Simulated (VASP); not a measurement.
Output of a VASP run:

File OUTCAR:
```
 ion  position               nearest neighbor table
   1  0.000  0.000  0.000-   2 2.43   3 2.43   3 2.43   2 2.43   3 2.43   2 2.43
   2  0.333  0.667  0.250-   1 2.43   1 2.43   1 2.43
   3  0.667  0.333  0.750-   1 2.43   1 2.43   1 2.43
  LATTYP: Found a hexagonal cell.
 ALAT       =     3.4100003231
 C/A-ratio  =     1.6715540938
 Subroutine PRICEL returns:
 Original cell was already a primitive cell.
 Subroutine GETGRP returns: Found 12 space group operations
The static configuration has the point symmetry D_3d.
The dynamic configuration has the point symmetry D_3d.
 Subroutine INISYM returns: Found 12 space group operations
 Subroutine IBZKPT returns following result:
 Found     50 irreducible k-points:

 Following reciprocal coordinates:
            Coordinates               Weight
  0.000000  0.000000  0.000000      1.000000
  0.111111 -0.000000  0.000000      6.000000
  0.222222  0.000000  0.000000      6.000000
  0.333333 -0.000000  0.000000      6.000000
  0.444444  0.000000  0.000000      6.000000
  0.111111  0.111111  0.000000      6.000000
  0.222222  0.111111  0.000000     12.000000
  0.333333  0.111111  0.000000     12.000000
  0.444444  0.111111  0.000000      6.000000
  0.222222  0.222222  0.000000      6.000000
  0.333333  0.222222  0.000000     12.000000
  0.333333  0.333333  0.000000      2.000000
  0.000000  0.000000  0.200000      2.000000
  0.111111 -0.000000  0.200000      6.000000
 -0.000000  0.111111  0.200000      6.000000
  0.222222  0.000000  0.200000      6.000000
  0.000000  0.222222  0.200000      6.000000
  0.333333 -0.000000  0.200000      6.000000
 -0.000000  0.333333  0.200000      6.000000
  0.444444  0.000000  0.200000      6.000000
  0.000000  0.444444  0.200000      6.000000
  0.111111  0.111111  0.200000     12.000000
  0.222222  0.111111  0.200000     12.000000
 -0.111111  0.333333  0.200000     12.000000
  0.333333  0.111111  0.200000     12.000000
 -0.111111  0.444444  0.200000     12.000000
  0.444444  0.111111  0.200000     12.000000
  0.222222  0.222222  0.200000     12.000000
  0.333333  0.222222  0.200000     12.000000
 -0.222222 -0.444444  0.200000     12.000000
  0.333333  0.333333  0.200000      4.000000
  0.000000  0.000000  0.400000      2.000000
  0.111111 -0.000000  0.400000      6.000000
 -0.000000  0.111111  0.400000      6.000000
  0.222222  0.000000  0.400000      6.000000
  0.000000  0.222222  0.400000      6.000000
  0.333333 -0.000000  0.400000      6.000000
 -0.000000  0.333333  0.400000      6.000000
  0.444444  0.000000  0.400000      6.000000
  0.000000  0.444444  0.400000      6.000000
   k-points           NKPTS =     50   k-points in BZ     NKDIM =     50   number of bands    NBANDS=     16
   number of dos      NEDOS =    301   number of ions     NIONS =      3
   total plane-waves  NPLWV =  23040
   dimension x,y,z NGX =    24 NGY =   24 NGZ =   40
   dimension x,y,z NGXF=    48 NGYF=   48 NGZF=   80
   ions per type =               1   2
   PREC   = accura    normal or accurate (medium, high low for compatibility)
   ISTART =      0    job   : 0-new  1-cont  2-samecut
   ICHARG =      2    charge: 1-file 2-atom 10-const
   ISPIN  =      1    spin polarized calculation?
   LNONCOLLINEAR =      F non collinear calculations
   LSORBIT =      F    spin-orbit coupling
   INIWAV =      1    electr: 0-lowe 1-rand  2-diag
   ENCUT  =  400.0 eV  29.40 Ry    5.42 a.u.   5.56  5.56  9.30*2*pi/ulx,y,z
   NELM   =    100;   NELMIN=  2; NELMDL= -5     # of ELM steps
   EDIFF  = 0.1E-05   stopping-criterion for ELM
   LREAL  =      F    real-space projection
   NLSPLINE    = F    spline interpolate recip. space projectors
   LMAXMIX     =    4 max onsite mixed and CHGCAR
   VOSKOWN=      0    Vosko Wilk Nusair interpolation
   EDIFFG = 0.1E-04   stopping-criterion for IOM
   NSW    =      0    number of steps for IOM
...
```

### OSZICAR
```
       N       E                     dE             d eps       ncg     rms          rms(c)
DAV:   1     0.182188152609E+03    0.18219E+03   -0.10344E+04  1600   0.126E+03
DAV:   2    -0.535690472958E+01   -0.18755E+03   -0.18596E+03  1816   0.344E+02
DAV:   3    -0.233000449683E+02   -0.17943E+02   -0.17118E+02  2488   0.993E+01
DAV:   4    -0.237398146702E+02   -0.43977E+00   -0.43965E+00  2112   0.158E+01
DAV:   5    -0.237591284593E+02   -0.19314E-01   -0.19313E-01  2560   0.281E+00    0.147E+01
DAV:   6    -0.200080733659E+02    0.37511E+01   -0.14418E+01  2056   0.381E+01    0.568E+00
DAV:   7    -0.199132317380E+02    0.94842E-01   -0.87156E-01  2112   0.560E+00    0.299E+00
DAV:   8    -0.199525316138E+02   -0.39300E-01   -0.67575E-01  2352   0.703E+00    0.128E+00
DAV:   9    -0.199314128446E+02    0.21119E-01   -0.49245E-01  2312   0.548E+00    0.110E+00
DAV:  10    -0.199225325003E+02    0.88803E-02   -0.11076E-01  2144   0.280E+00    0.260E-01
DAV:  11    -0.199212380981E+02    0.12944E-02   -0.83549E-03  2136   0.877E-01    0.145E-01
DAV:  12    -0.199214256147E+02   -0.18752E-03   -0.17406E-03  2216   0.271E-01    0.836E-02
DAV:  13    -0.199215157135E+02   -0.90099E-04   -0.87237E-04  1744   0.205E-01    0.367E-02
DAV:  14    -0.199215528101E+02   -0.37097E-04   -0.15119E-04  2160   0.928E-02    0.279E-02
DAV:  15    -0.199215537974E+02   -0.98729E-06   -0.67630E-05  2024   0.647E-02    0.148E-02
DAV:  16    -0.199215573966E+02   -0.35992E-05   -0.67883E-06  1760   0.200E-02    0.378E-03
DAV:  17    -0.199215582226E+02   -0.82600E-06   -0.10179E-06  1408   0.794E-03
   1 F= -.19921558E+02 E0= -.19921553E+02  d E =-.167330E-04
```

**OUTCAR**
```
------------------------ aborting loop because EDIFF is reached ----------------------------------------
  FORCE on cell =-STRESS in cart. coord.  units (eV):
  Direction    XX          YY          ZZ          XY          YZ          ZX
  --------------------------------------------------------------------------------------
  Total       -0.0223406     -0.0223406      0.3407827      0.0000000      0.0000000     -0.0000000
  in kB       -0.6235771     -0.6235773      9.5120424      0.0000000      0.0000000     -0.0000000
  external PRESSURE =       2.7549626 kB  Pullay stress =       0.0000000 kB
  volume of cell :       57.40
      direct lattice vectors                 reciprocal lattice vectors
     1.705000000 -2.953147000  0.000000000     0.293255132 -0.169310908  0.000000000
     1.705000000  2.953147000  0.000000000     0.293255132  0.169310908  0.000000000
     0.000000000  0.000000000  5.700000000     0.000000000  0.000000000  0.175438596
  FREE ENERGIE OF THE ION-ELECTRON SYSTEM (eV)
  ---------------------------------------------------
  free  energy   TOTEN  =       -19.9215582226 eV

  energy  without entropy=      -19.9215414896  energy(sigma->0) =      -19.92155264
```
(Selected blocks of OUTCAR.)

**POSCAR**
```
TiS2
1
    1.7050000000    -2.9531470000     0.0000000000
    1.7050000000     2.9531470000     0.0000000000
    0.0000000000     0.0000000000     5.7000000000
Ti S
1 2
Direct
  0.0000000000   0.0000000000   0.0000000000
  0.3333330000   0.6666670000   0.2500000000
  0.6666670000   0.3333330000   0.7500000000
```

**Question.** Reconstruct the remaining input files.

**Answer.** This is not unique; one that fits is the input of the run itself, PBE GGA, plane waves, VASP's PBE PAW potentials (set 64).

**INCAR**
```
SYSTEM = TiS2
PREC = Accurate
ENCUT = 400
EDIFF = 1E-6
NELM = 100
ALGO = Normal
LREAL = .FALSE.
LASPH = .TRUE.
ISMEAR = 1
SIGMA = 0.1
GGA = PE
LMAXMIX = 4
LWAVE = .FALSE.
LCHARG = .FALSE.
ISIF = 2
AMIX = 0.6
BMIX = 3.0
IMIX = 4
```

**KPOINTS**
```
K-points
0
G
 9 9 5
0 0 0
```

POTCAR, in this order: Ti_sv S (PBE.64 set). Program: vasp_std.

The compound is TiS2 in the 1T layered structure. The cell was not relaxed at this level. The run is one of a series of settings (AMIX = 0.6, BMIX = 3.0, IMIX = 4 against the base run), some of them coarse on purpose.
